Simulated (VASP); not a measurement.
Given:

```xyz
64
Lattice="10.9371 0.0000 0.0000 0.0000 10.9371 0.0000 0.0000 0.0000 10.9371" Properties=species:S:1:pos:R:3 pbc="T T T"
Si     5.4685     0.0000     0.0000
Si     6.8357     1.3671     1.3671
Si     8.2028     2.7343     0.0000
Si     9.5699     4.1014     1.3671
Si     8.2028     0.0000     2.7343
Si     9.5699     1.3671     4.1014
Si     0.0000     0.0000     0.0000
Si     1.3671     1.3671     1.3671
Si     2.7343     2.7343     0.0000
Si     4.1014     4.1014     1.3671
Si     5.4685     5.4685     0.0000
Si     6.8357     6.8357     1.3671
Si     8.2028     8.2028     0.0000
Si     9.5699     9.5699     1.3671
Si     2.7343     0.0000     2.7343
Si     4.1014     1.3671     4.1014
Si     5.4685     2.7343     2.7343
Si     6.8404     4.1485     4.1414
Si     8.2028     5.4685     2.7343
Si     9.5699     6.8357     4.1014
Si     5.4685     0.0000     5.4685
Si     6.8357     1.3671     6.8357
Si     8.2028     2.7343     5.4685
Si     9.5699     4.1014     6.8357
Si     8.2028     0.0000     8.2028
Si     9.5699     1.3671     9.5699
Si     0.0000     5.4685     0.0000
Si     1.3671     6.8357     1.3671
Si     2.7343     8.2028     0.0000
Si     4.1014     9.5699     1.3671
Si     0.0000     2.7343     2.7343
Si     1.3671     4.1014     4.1014
Si     2.7343     5.4685     2.7343
Si     4.1121     6.8549     4.1055
Si     5.4685     8.2028     2.7343
Si     6.8357     9.5699     4.1014
Si     0.0000     0.0000     5.4685
Si     1.3671     1.3671     6.8357
Si     2.7343     2.7343     5.4685
Si     4.1136     4.1486     6.8524
Si     6.8117     6.7944     6.8532
Si     8.2028     8.2028     5.4685
Si     9.5699     9.5699     6.8357
Si     2.7343     0.0000     8.2028
Si     4.1014     1.3671     9.5699
Si     5.4685     2.7343     8.2028
Si     6.8357     4.1014     9.5699
Si     8.2028     5.4685     8.2028
Si     9.5699     6.8357     9.5699
Si     0.0000     8.2028     2.7343
Si     1.3671     9.5699     4.1014
Si     0.0000     5.4685     5.4685
Si     1.3671     6.8357     6.8357
Si     2.7343     8.2028     5.4685
Si     4.1014     9.5699     6.8357
Si     0.0000     2.7343     8.2028
Si     1.3671     4.1014     9.5699
Si     2.7343     5.4685     8.2028
Si     4.1014     6.8357     9.5699
Si     5.4685     8.2028     8.2028
Si     6.8357     9.5699     9.5699
Si     0.0000     8.2028     8.2028
Si     1.3671     9.5699     9.5699
Fe     5.4632     5.4408     5.5074
```
Cell charge -1.
Starting moments (μB, in the order of the record's atoms Si Si Si Si Si Si Si Si Si Si Si Si Si Si Si Si Si Si Si Si Si Si Si Si Si Si Si Si Si Si Si Si Si Si Si Si Si Si Si Si Si Si Si Si Si Si Si Si Si Si Si Si Si Si Si Si Si Si Si Si): 0.0 0.0 0.0 0.0 0.0 0.0 0.0 0.0 0.0 0.0 0.0 0.0 0.0 0.0 0.0 0.0 0.0 0.0 0.0 0.0 0.0 0.0 0.0 0.0 0.0 0.0 0.0 0.0 0.0 0.0 0.0 0.0 0.0 0.0 0.0 0.0 0.0 0.0 0.0 0.0 0.0 0.0 0.0 0.0 0.0 0.0 0.0 0.0 0.0 0.0 0.0 0.0 0.0 0.0 0.0 0.0 0.0 0.0 0.0 0.0; the remaining Si also 0.0, and Fe 3.0.

Method: PBE GGA, VASP's PBE PAW potentials (set 64) (plane waves; VASP 6.6.1). Numerical set-up: PREC = Normal, LREAL = Auto, ISYM = 0, NELECT = 261.0, EDIFF = 1E-5, 400 eV cut-off, 1×1×1 Γ-centred mesh, Gaussian smearing of 0.050 eV, potentials Si Fe.

The cell is charged, with a uniform compensating background. The supercell is sampled at Γ alone, which is coarse: total energies, pressure and levels can be off, energies of defects by several tenths of an eV.

Question: The ions are relaxed. Which structure does the run end with?

Answer: 
```xyz
64
Lattice="10.9371 0.0000 0.0000 0.0000 10.9371 0.0000 0.0000 0.0000 10.9371" Properties=species:S:1:pos:R:3 pbc="T T T"
Si     5.4701     0.0025     0.0026
Si     6.8423     1.3724     1.3755
Si     8.2041     2.7322     0.0004
Si     9.5655     4.0947     1.3732
Si     8.2032    10.9340     2.7352
Si     9.5659     1.3718     4.0951
Si     0.0005     0.0003     0.0002
Si     1.3674     1.3675     1.3673
Si     2.7346     2.7343     0.0038
Si     4.1036     4.1031     1.3696
Si     5.4683     5.4682     0.0021
Si     6.8348     6.8343     1.3683
Si     8.2032     8.2035     0.0023
Si     9.5703     9.5707     1.3667
Si     2.7348     0.0052     2.7353
Si     4.1041     1.3711     4.1039
Si     5.4685     2.7556     2.7547
Si     6.7732     4.1715     4.1709
Si     8.1863     5.4724     2.7521
Si     9.5686     6.8348     4.1036
Si     5.4687     0.0008     5.4684
Si     6.8343     1.3687     6.8343
Si     8.1866     2.7523     5.4721
Si     9.5709     4.1024     6.8352
Si     8.2025     0.0026     8.2029
Si     9.5703     1.3663     9.5705
Si    10.9369     5.4699     0.0040
Si     1.3712     6.8426     1.3733
Si     2.7324     8.2049     0.0001
Si     4.0949     9.5684     1.3724
Si     0.0036     2.7344     2.7343
Si     1.3693     4.1034     4.1030
Si     2.7524     5.4670     2.7519
Si     4.1639     6.7762     4.1635
Si     5.4728     8.1875     2.7499
Si     6.8349     9.5678     4.1045
Si    10.9361     0.0006     5.4708
Si     1.3721     1.3713     6.8430
Si     2.7517     2.7528     5.4677
Si     4.1591     4.1650     6.7834
Si     6.7729     6.7687     6.7810
Si     8.1844     8.1828     5.4687
Si     9.5638     9.5659     6.8424
Si     2.7340    10.9348     8.2035
Si     4.0945     1.3707     9.5672
Si     5.4723     2.7503     8.1889
Si     6.8353     4.1012     9.5726
Si     8.1887     5.4633     8.1905
Si     9.5675     6.8428     9.5676
Si    10.9347     8.2038     2.7348
Si     1.3710     9.5684     4.0954
Si     0.0006     5.4686     5.4680
Si     1.3667     6.8355     6.8346
Si     2.7497     8.1876     5.4721
Si     4.1032     9.5693     6.8347
Si    10.9364     2.7330     8.2042
Si     1.3691     4.0942     9.5697
Si     2.7459     5.4748     8.1918
Si     4.1016     6.8359     9.5728
Si     5.4648     8.1866     8.1895
Si     6.8423     9.5677     9.5670
Si     0.0014     8.2044     8.2031
Si     1.3664     9.5708     9.5702
Fe     5.4633     5.4708     5.4764
```
Cell charge -1. The cell ends with -0.62 μB (not a whole number, since the smearing leaves levels partly filled), on the first 30 sites -0.01 0.00 0.00 0.00 0.00 0.00 0.00 0.00 0.00 0.00 0.00 0.00 0.00 0.00 0.00 0.00 0.00 0.00 0.00 0.00 0.00 0.00 0.00 0.00 0.00 0.00 -0.01 0.00 0.00 0.00 μB.

Question: How much energy does the relaxation gain?

Answer: The energy (σ→0) changes by -3.1 meV/atom, in 9 ionic steps.

The cell is a supercell with a defect, built from Si (diamond): Fe_Si, charge -1.
